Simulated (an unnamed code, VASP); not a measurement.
**AlGaN2 (GaN/AlN (10-10)): VASP beside the unnamed code**

Aim: how closely do two programs agree when they are given the same cell, functional and k mesh?

Program: the unnamed code. Level of theory: plane waves, with VASP 6.6.1 beside it; single point at LDA. Results are calculated unless marked as measured.

## Step 1: Set-up

The cell holds 32 atoms: 8 Ga, 16 N and 8 Al. Its edges and angles: a = 3.158 Å, b = 5.148 Å, c = 21.404 Å, α = 90.0°, β = 90.0°, γ = 90.0°. It derives from GaN. As first built, before any earlier steps moved the atoms: superlattice of 16 atoms of GaN and 16 of AlN on the GaN lattice. The structure's axis is c.

As a file:

```xyz
32
Lattice="3.1577 0.0000 0.0000 0.0000 5.1479 0.0000 0.0000 0.0000 21.4044" Properties=species:S:1:pos:R:3 pbc="T T T"
Ga    0.0000    0.0120   21.3948
Ga    0.0000    2.5824    1.7953
Ga    1.5789    0.0054    2.7176
Ga    1.5789    2.5760    4.5241
Ga    0.0000    0.0021    5.4420
Ga    0.0000    2.5794    7.2484
Ga    1.5789    0.0085    8.1707
Ga    1.5789    2.5859    9.9757
N     0.0000    1.9737   21.3653
N     0.0000    4.5245    1.8079
N     1.5789    1.9450    2.7073
N     1.5789    4.5143    4.5326
N     0.0000    1.9404    5.4334
N     0.0000    4.5190    7.2587
N     1.5789    1.9505    8.1581
N     1.5789    4.5476   10.0051
N     0.0000    1.9146   10.8779
N     0.0000    4.5140   12.6311
N     1.5789    1.9460   13.4822
N     1.5789    4.5246   15.2609
N     0.0000    1.9506   16.1095
N     0.0000    4.5200   17.8883
N     1.5789    1.9400   18.7393
N     1.5789    4.4886   20.4925
Al    0.0000    0.0065   10.8589
Al    0.0000    2.5830   12.6316
Al    1.5789    0.0106   13.4859
Al    1.5789    2.5881   15.2542
Al    0.0000    0.0141   16.1162
Al    0.0000    2.5845   17.8846
Al    1.5789    0.0090   18.7388
Al    1.5789    2.5805   20.5116
```

## Step 2: unnamed code: single point, LDA

The unnamed code runs on its default PAW (the set named soft_2) files.

A single point gives forces, pressure and levels at one fixed geometry, so differences don't come from the geometry; what else differs is listed under the comparison.

File input.yaml:

```yaml
crystal:
  lattice:
    - [3.157704748, 0.0, 0.0]
    - [0.0, 5.147912183, 0.0]
    - [0.0, 0.0, 21.4043803807]
  atoms:
    - { symbol: Ga, position: [0.0, 0.0023235815, 0.999550234] }
    - { symbol: Ga, position: [0.0, 0.5016499079, 0.0838746262] }
    - { symbol: Ga, position: [0.5, 0.0010498093, 0.1269663798] }
    - { symbol: Ga, position: [0.5, 0.5004038204, 0.2113611809] }
    - { symbol: Ga, position: [0.0, 0.0004038204, 0.2542457811] }
    - { symbol: Ga, position: [0.0, 0.5010498093, 0.3386405822] }
    - { symbol: Ga, position: [0.5, 0.0016499079, 0.3817323358] }
    - { symbol: Ga, position: [0.5, 0.5023235815, 0.466056728] }
    - { symbol: "N", position: [0.0, 0.3833935257, 0.9981760431] }
    - { symbol: "N", position: [0.0, 0.8788936744, 0.0844644594] }
    - { symbol: "N", position: [0.5, 0.3778315347, 0.1264852459] }
    - { symbol: "N", position: [0.5, 0.8769216528, 0.2117623557] }
    - { symbol: "N", position: [0.0, 0.3769216528, 0.2538446073] }
    - { symbol: "N", position: [0.0, 0.8778315347, 0.3391217171] }
    - { symbol: "N", position: [0.5, 0.3788936744, 0.3811425026] }
    - { symbol: "N", position: [0.5, 0.8833935257, 0.4674309199] }
    - { symbol: "N", position: [0.0, 0.3719271998, 0.5082086171] }
    - { symbol: "N", position: [0.0, 0.8768602774, 0.5901179671] }
    - { symbol: "N", position: [0.5, 0.3780161984, 0.6298790621] }
    - { symbol: "N", position: [0.5, 0.8789158634, 0.7129809061] }
    - { symbol: "N", position: [0.0, 0.3789158634, 0.7526270199] }
    - { symbol: "N", position: [0.0, 0.8780161984, 0.8357288629] }
    - { symbol: "N", position: [0.5, 0.3768602774, 0.8754899589] }
    - { symbol: "N", position: [0.5, 0.8719271998, 0.9573993089] }
    - { symbol: Al, position: [0.0, 0.0012707928, 0.507319517] }
    - { symbol: Al, position: [0.0, 0.5017513166, 0.5901417926] }
    - { symbol: Al, position: [0.5, 0.0020528838, 0.6300520408] }
    - { symbol: Al, position: [0.5, 0.5027379612, 0.7126694992] }
    - { symbol: Al, position: [0.0, 0.0027379612, 0.7529384258] }
    - { symbol: Al, position: [0.0, 0.5020528838, 0.8355558852] }
    - { symbol: Al, position: [0.5, 0.0017513166, 0.8754661334] }
    - { symbol: Al, position: [0.5, 0.5012707928, 0.958288409] }
hamiltonian:
  xc: lda
  pseudopotentials: { kind: paw }
kpoints:
  mp_grid: { grid: [7, 5, 1] }
scf:
  occupations: { method: gaussian, width: 0.05 }
  n_extra_bands: 12
output:
  forces: true
  eigenvalues: true
  write_density: true
  write_potential: true
  elf: true
  volumetric_format: npy
```

The run is started by

```console
$ dft run input.yaml --threads 8 --pin off --max-ram 18432MiB --backend cpu --events-out ev --progress --plain --runs-dir out
```

Numbers of over 12 decimals in the logs are rounded to 6 here.

The log of the run:

```text
Warning: the atoms were moved onto the symmetric positions of the space group found under crystal.symmetry.tolerance 1.0e-5 (fractional; no operation is sought that the atoms, as they stand in a round, miss by more than twice it, and no atom is moved by as much as it), and the run uses the moved positions. Before a round's move an operation carried an atom to 1.03e-5 Å from where it should land, the largest such dist [...]
scf.n_extra_bands = 12 over 104 filled bands (N_el = 208.0): the run solves 116 bands
Engine: dft, aarch64-unknown-linux-gnu
Pseudopotentials: kind: paw
Pseudopotential: Ga, paw, valence charge 13, recommended cutoff 420 eV (normal), Ga.paw
Pseudopotential: N, paw, valence charge 5, recommended cutoff 420 eV (normal), N.paw
Pseudopotential: Al, paw, valence charge 3, recommended cutoff 420 eV (normal), Al.paw
Functional definition: SPW92
  exchange = slater_x
  correlation = pw_c
Crystal: 32 atoms, lattice volume = 347.941 Å³
Basis set: ecut = 420 eV, 6785 PW (Γ)
Bands: 116, of which v1, the nominal top of the filled ones, is band 104 counted from 1 (103 counted from 0)
Symmetry: 4 space group operations
Space group: Pmn21 (ITA 31), of the structure as read, at distance tolerance 7.0e-5 Å
k-points: 12 of 35 (time reversal used)
Non-local potential: Ga, projectors of the file, l = 0: 2, l = 1: 2, l = 2: 3, l = 3: 1
Non-local potential: N, projectors of the file, l = 0: 2, l = 1: 2, l = 2: 1
Non-local potential: Al, projectors of the file, l = 0: 2, l = 1: 2, l = 2: 1
PAW form: soft (Blöchl's): semilocal exchange-correlation on the pseudo side does not see the compensation charge
PAW frozen core: Ga, regenerated for the run's functional, and the local potential with it (the file was generated under x = pbe(κ = 0.804, μ = 0.219515), c = pbe(β = 0.066725))
PAW frozen core: N, regenerated for the run's functional, and the local potential with it (the file was generated under x = pbe(κ = 0.804, μ = 0.219515), c = pbe(β = 0.066725))
PAW frozen core: Al, regenerated for the run's functional, and the local potential with it (the file was generated under x = pbe(κ = 0.804, μ = 0.219515), c = pbe(β = 0.066725))
PAW one-centre angular grid: Ga, 590 points (default); XC on 64 Gauss nodes
PAW one-centre angular grid: N, 110 points (default); XC on 64 Gauss nodes
PAW one-centre angular grid: Al, 110 points (default); XC on 64 Gauss nodes
Initial density: superposition of atomic densities (neutral atoms: chi_scale 0, normalization atom), corrected by the library's trained network
Initial wavefunctions: pseudopotential atomic-orbital guess
Functional: x = slater, c = lda
SCF iter   1: F=—  HF=-39775.339356 eV  |F-HF|=—  |Δ(HF+E_count)|=         —  Δρ=1.16e-2  dr2=5.12e-1  ethr=1.77e-3  ⟨swp⟩=5.8  Hψ=6031  notcnv=0
preconditioner: auto → Resta (q_TF=auto, 2.504 Å⁻¹)  ε∞=5.2  [insulator: Δε(μ)=2.549 eV  Ē_g=13.937 eV  σ=0.050 eV  W_gap=1.00  n_scr=102 (ndim 8)  ℏωp=28.7 eV  f_vac=0.000  D(μ)=0.00/eV (n_scr^D=0)  ε∞_Penn≈5.2]
SCF iter   2: F=—  HF=-39775.196691 eV  |F-HF|=—  |Δ(HF+E_count)|=   1.43e-1  Δρ=3.42e-3  dr2=3.40e-2  ethr=2.46e-4  ⟨swp⟩=2.0  Hψ=2294  notcnv=0  defer=68
SCF iter   3: F=—  HF=-39775.187737 eV  |F-HF|=—  |Δ(HF+E_count)|=   8.95e-3  Δρ=1.54e-3  dr2=6.64e-3  ethr=1.64e-5  ⟨swp⟩=2.2  Hψ=1568  notcnv=0  defer=68
SCF iter   4: F=—  HF=-39775.185495 eV  |F-HF|=—  |Δ(HF+E_count)|=   2.24e-3  Δρ=2.15e-4  dr2=1.39e-4  ethr=3.19e-6  ⟨swp⟩=2.0  Hψ=1821  notcnv=0  defer=68
SCF iter   5: F=—  HF=-39775.185499 eV  |F-HF|=—  |Δ(HF+E_count)|=   3.44e-6  Δρ=1.40e-4  dr2=6.16e-5  ethr=6.70e-8  ⟨swp⟩=2.0  Hψ=2568  notcnv=0  defer=68
SCF iter   6: F=—  HF=-39775.185649 eV  |F-HF|=—  |Δ(HF+E_count)|=   1.51e-4  Δρ=2.44e-5  dr2=2.43e-6  ethr=2.96e-8  ⟨swp⟩=2.0  Hψ=2629  notcnv=0  defer=68
SCF iter   7: F=—  HF=-39775.185649 eV  |F-HF|=—  |Δ(HF+E_count)|=   3.63e-7  Δρ=1.15e-5  dr2=4.20e-7  ethr=1.17e-9  ⟨swp⟩=2.0  Hψ=2032  notcnv=0  defer=68
SCF iter   8: F=-39775.185649 eV  HF=-39775.185649 eV  |F-HF|=5.20e-8  |Δ(HF+E_count)|=   9.60e-8  Δρ=3.64e-6  dr2=5.04e-8  ethr=4.81e-11  ⟨swp⟩=13.9  Hψ=10675  notcnv=0
SCF 1 converged in 8 iterations: F = -39775.185649 eV  dr2 = 5.04e-8
  greatest PAW one-centre occupation: 0.996 electrons in one spin orbital (limit 2), on the Ga atom at site 7 (counted from 0), in its partial waves of l = 2
SCF converged after 8 iterations
Free energy (F): -39775.185649 eV
Harris-Foulkes:  -39775.185649 eV  (|F-HF|=5.20e-8)
Internal energy: -39775.185649 eV  (E = F + TS)
E sigma→0 (E₀):  -39775.185649 eV
Fermi energy:    9.747433 eV
--- Per-component energies (eV) ---
  E_band       = -44.805182
  E_kinetic    = 3246.110892
  E_local      = -45609.151511  (includes V_loc(G=0)·N_el)
  E_nonlocal   = 4279.997960
  E_hartree    = 21848.276817
  E_xc         = -1827.360878
  E_vxc        = -1934.316561  (∫ρ·V_xc dr)
  E_paw        = -20775.659259  (= ΣΔE_a)
  E_vpaw       = -3723.989607  (= ΣTr[D̂ρ^β])
  E_aug_tail   = 0.000724  (compensation charges beyond the density's cutoff)
  E_ewald      = -952.954670
  E_core_change = 15.554276  (= ΣΔE_core)
  E_smearing   = -0.000000  (= −TS)
  E_closure    = -0.000000  (closes the sum)
  Σ components = -39775.185649   (vs F -39775.185649, Δ=0.00e0)
--- Forces (eV/Å), atoms counted from 1 ---
  atom   1  Ga     0.00000000     0.01081118    -0.04046119
  atom   2  Ga     0.00000000     0.02283490     0.03098841
  atom   3  Ga     0.00000000     0.04299403    -0.04737847
  atom   4  Ga     0.00000000     0.03627989     0.05533911
  atom   5  Ga     0.00000000     0.03627989    -0.05533911
  atom   6  Ga     0.00000000     0.04299403     0.04737847
  atom   7  Ga     0.00000000     0.02283490    -0.03098841
  atom   8  Ga     0.00000000     0.01081118     0.04046119
  atom   9  N      0.00000000    -0.02707780    -0.01968485
  atom  10  N      0.00000000    -0.00964050     0.04268020
  atom  11  N      0.00000000    -0.00957386    -0.06296252
  atom  12  N      0.00000000    -0.00926831     0.04209006
  atom  13  N      0.00000000    -0.00926831    -0.04209006
  atom  14  N      0.00000000    -0.00957386     0.06296252
  atom  15  N      0.00000000    -0.00964050    -0.04268020
  atom  16  N      0.00000000    -0.02707780     0.01968485
  atom  17  N      0.00000000    -0.01120171    -0.07743660
  atom  18  N      0.00000000    -0.02697860     0.05171823
  atom  19  N      0.00000000    -0.02821049    -0.04191570
  atom  20  N     -0.00000000    -0.02424649     0.05672259
  atom  21  N     -0.00000000    -0.02424649    -0.05672259
  atom  22  N      0.00000000    -0.02821049     0.04191570
  atom  23  N      0.00000000    -0.02697860    -0.05171823
  atom  24  N      0.00000000    -0.01120171     0.07743660
  atom  25  Al     0.00000000     0.02520348    -0.03128743
  atom  26  Al     0.00000000     0.01033246     0.05386125
  atom  27  Al    -0.00000000    -0.00087090    -0.04528815
  atom  28  Al     0.00000000    -0.00138224     0.05729450
  atom  29  Al     0.00000000    -0.00138224    -0.05729450
  atom  30  Al    -0.00000000    -0.00087090     0.04528815
  atom  31  Al     0.00000000     0.01033246    -0.05386125
  atom  32  Al     0.00000000     0.02520348     0.03128743
  max |Σ_I F_I| component: 1.01e-5 eV/Å
--- Band table (eV; the first three rows and the last of 12) ---
  k-point 0: bands = [... 100 lower, 8.1809, 8.3063, 8.3840, 8.4490, 11.0459, 12.0292, 12.3074, 13.2513, ... 8 higher]
  k-point 1: bands = [... 100 lower, 7.9008, 8.0504, 8.2337, 8.3335, 11.7868, 12.4840, 12.7342, 12.8916, ... 8 higher]
  k-point 2: bands = [... 100 lower, 7.7484, 7.7642, 7.9979, 8.0450, 12.6083, 12.8711, 12.8894, 12.9498, ... 8 higher]
  k-point 11: bands = [... 100 lower, 7.0139, 7.0245, 7.0768, 7.0915, 12.7257, 12.7423, 13.2119, 13.2319, ... 8 higher]
```

Elapsed: 22 s, on 8 threads of Arm Neoverse N1, shared host; peak memory 1.8 GiB.

## Step 3: VASP: single point, LDA

The same cell, functional (in two slightly different forms), mesh and smearing now go to VASP, with its own data sets and cutoff.

Lines of VASP's logs that name or quote its potential files are left out.

File INCAR:

```
SYSTEM = AlGaN2
PREC = Accurate
ENCUT = 520
EDIFF = 1E-06
NELM = 120
ISMEAR = 0
SIGMA = 0.05
LREAL = Auto
ALGO = Normal
GGA = CA
NBANDS = 128
LASPH = .TRUE.
LORBIT = 11
LWAVE = .FALSE.
LCHARG = .TRUE.
KPAR = 4
NCORE = 2
LVHAR = .TRUE.
NEDOS = 1500
```

File POSCAR:

```
AlGaN2
1.0
    3.1577047480      0.0000000000      0.0000000000
    0.0000000000      5.1479121830      0.0000000000
    0.0000000000      0.0000000000     21.4043803807
Ga N Al
8 16 8
Direct
    0.0000000000      0.0023235815      0.9995502340
    0.0000000000      0.5016499079      0.0838746262
    0.5000000000      0.0010498093      0.1269663798
    0.5000000000      0.5004038204      0.2113611809
    0.0000000000      0.0004038204      0.2542457811
    0.0000000000      0.5010498093      0.3386405822
    0.5000000000      0.0016499079      0.3817323358
    0.5000000000      0.5023235815      0.4660567280
    0.0000000000      0.3833935257      0.9981760431
    0.0000000000      0.8788936744      0.0844644594
    0.5000000000      0.3778315347      0.1264852459
    0.5000000000      0.8769216528      0.2117623557
    0.0000000000      0.3769216528      0.2538446073
    0.0000000000      0.8778315347      0.3391217171
    0.5000000000      0.3788936744      0.3811425026
    0.5000000000      0.8833935257      0.4674309199
    0.0000000000      0.3719271998      0.5082086171
    0.0000000000      0.8768602774      0.5901179671
    0.5000000000      0.3780161984      0.6298790621
    0.5000000000      0.8789158634      0.7129809061
    0.0000000000      0.3789158634      0.7526270199
    0.0000000000      0.8780161984      0.8357288629
    0.5000000000      0.3768602774      0.8754899589
    0.5000000000      0.8719271998      0.9573993089
    0.0000000000      0.0012707928      0.5073195170
    0.0000000000      0.5017513166      0.5901417926
    0.5000000000      0.0020528838      0.6300520408
    0.5000000000      0.5027379612      0.7126694992
    0.0000000000      0.0027379612      0.7529384258
    0.0000000000      0.5020528838      0.8355558852
    0.5000000000      0.0017513166      0.8754661334
    0.5000000000      0.5012707928      0.9582884090
```

File KPOINTS:

```
Automatic mesh
0
Gamma
7 5 1
0 0 0
```

The projector-augmented-wave data sets are Ga_d, N and Al (LDA family, release 64).

The run is started by

```console
$ mpirun -np 8 vasp_std
```

The log of the run:

```text
[banner, memory and clock lines left out]
running    8 mpi-ranks, on    1 nodes
[...]
LDA part: xc-table for (Slater(with rela. corr.)+CA(PZ))
 , standard interpolation
 POSCAR, INCAR and KPOINTS ok, starting setup
[...]
entering main loop
       N       E                     dE             d eps       ncg     rms          rms(c)
DAV:   1     0.303426841812E+04    0.30343E+04   -0.81342E+04  3584   0.247E+03
DAV:   2     0.644309702340E+03   -0.23900E+04   -0.22060E+04  3080   0.786E+02
DAV:   3    -0.180797115299E+03   -0.82511E+03   -0.77165E+03  4112   0.279E+02
DAV:   4    -0.271813063415E+03   -0.91016E+02   -0.89312E+02  3584   0.102E+02
[...]
DAV:  15    -0.242612208577E+03    0.18213E-05   -0.74007E-05  4912   0.121E-01    0.187E-02
DAV:  16    -0.242612202443E+03    0.61338E-05   -0.55272E-05  4360   0.405E-02    0.526E-03
DAV:  17    -0.242612202985E+03   -0.54140E-06   -0.97955E-06  3400   0.294E-02
   1 F= -.24261220E+03 E0= -.24261220E+03  d E =-.178736E-10
```

Parts of OUTCAR (step 3):

```text
  Total       -9.4698213    -15.8076933      2.6559191      0.0000000      0.0000000      0.0000000
  in kB      -43.6060807    -72.7903444     12.2298215      0.0000000      0.0000000      0.0000000
  external PRESSURE =     -34.7222012 kB  Pullay stress =       0.0000000 kB

 POSITION                                       TOTAL-FORCE (eV/Angst)
 -----------------------------------------------------------------------------------
      0.00000      0.01196     21.39475         0.000000      0.015955     -0.045049
      0.00000      2.58245      1.79528         0.000000      0.027611      0.032178
      1.57885      0.00540      2.71764         0.000000      0.046189     -0.045497
      1.57885      2.57603      4.52406         0.000000      0.041883      0.057464
      0.00000      0.00208      5.44197         0.000000      0.041883     -0.057464
      0.00000      2.57936      7.24839         0.000000      0.046189      0.045497
      1.57885      0.00849      8.17074         0.000000      0.027611     -0.032178
      1.57885      2.58592      9.97566         0.000000      0.015955      0.045049
      0.00000      1.97368     21.36534         0.000000     -0.015836     -0.047505
      0.00000      4.52447      1.80791         0.000000     -0.012615      0.044315
      1.57885      1.94504      2.70734         0.000000     -0.013361     -0.065612
      1.57885      4.51432      4.53264         0.000000     -0.012175      0.043921
      0.00000      1.94036      5.43339         0.000000     -0.012175     -0.043921
      0.00000      4.51900      7.25869         0.000000     -0.013361      0.065612
[...]
-----------------------------------------------------------------------------------
    total drift:                                0.000000      0.023400     -0.036270

  FREE ENERGIE OF THE ION-ELECTRON SYSTEM (eV)
  ---------------------------------------------------
  free  energy   TOTEN  =      -242.6122029846 eV

  energy  without entropy=     -242.6122029846  energy(sigma->0) =     -242.61220298

[... 3 further parts left out ...]
[key lines of the parts left out:]
E-fermi :   5.9592
```

The run ends at a pressure of -3.47 GPa, with forces up to 0.072 eV/Å.

## Step 4: Comparison

Known differences besides the PAW data sets themselves: the two LDA forms differ slightly; the cutoff is 420 eV in the unnamed code and 520 eV in VASP (PREC = Accurate, projectors in real space); the unnamed code makes its cores anew for this functional, VASP keeps those of its LDA data sets. Total energies have different zeros and are not compared.

Compared:

| quantity | unnamed code | VASP | difference |
| --- | --- | --- | --- |
| gap on the k mesh (eV) | 2.597 | 2.611 | -0.014 |

Forces on 10 of the 32 atoms, picked by the larger force of the two programs (eV/Å; atoms numbered as in POSCAR):

| atom | unnamed code x, y, z | VASP x, y, z |
| --- | --- | --- |
| Ga4 | 0.000, 0.036, 0.055 | 0.000, 0.042, 0.057 |
| Ga5 | 0.000, 0.036, -0.055 | 0.000, 0.042, -0.057 |
| N11 | 0.000, -0.010, -0.063 | 0.000, -0.013, -0.066 |
| N14 | 0.000, -0.010, 0.063 | 0.000, -0.013, 0.066 |
| N17 | 0.000, -0.011, -0.077 | 0.000, -0.035, -0.059 |
| N18 | 0.000, -0.027, 0.052 | 0.000, -0.036, 0.058 |
| N20 | 0.000, -0.024, 0.057 | 0.000, -0.034, 0.064 |
| N21 | 0.000, -0.024, -0.057 | 0.000, -0.034, -0.064 |
| N23 | 0.000, -0.027, -0.052 | 0.000, -0.036, -0.058 |
| N24 | 0.000, -0.011, 0.077 | 0.000, -0.035, 0.059 |

The forces differ by 7.6 meV/Å r.m.s., which is 22.2 % of the r.m.s. force of 0.03 eV/Å (both taken over all components).

## Step 5: Outcome

| Item | Value |
| --- | --- |
| r.m.s. force difference (single point, LDA) | 7.6 meV/Å |

**Reading.** The r.m.s. force difference is 7.6 meV/Å (single point, LDA), within the 12 meV/Å picked in this series as the mark of a large difference. How closely two codes agree says nothing of how well the functional describes the real material.

[Lines on the potential files, build, host, timing and source positions are cut from VASP's logs without a mark.]

[Logs are printed without paths, hosts, clocks, repeated set-up lines and the standing remarks that a program may print on its own settings, such as how far it seeks lower states.]

[Hosts, paths, dates, database ids (printed as entryN), source tags and the programs' standing remarks are cut or masked in the printed files.]
